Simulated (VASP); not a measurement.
```xyz
2
Lattice="0.0000 3.2399 3.2399 3.1920 0.0000 3.2399 3.1920 3.2399 0.0000" Properties=species:S:1:pos:R:3 pbc="T T T"
K      0.0000     0.0000     0.0000
Cl     3.1920     3.2399     3.2399
```

Method: PBE GGA, VASP's PBE PAW potentials (set 64) (plane waves; VASP). Numerical set-up: 480 eV cut-off, 8×8×8 Γ-centred mesh, Gaussian smearing of 0.050 eV, potentials K_sv Cl.

What does the run give for the energy per atom (σ→0), band gap (on the k-mesh) with the smallest direct gap where there is one?

```yaml
band gap (on the k-mesh): 4.94 eV
smallest direct gap (on the k-mesh): 4.94 eV
energy per atom (σ→0): -3.404 eV/atom
```

Only differences to runs with the same potentials and settings are physical.

The compound is KCl in the rock salt structure. This cell was strained or had an atom moved on purpose.
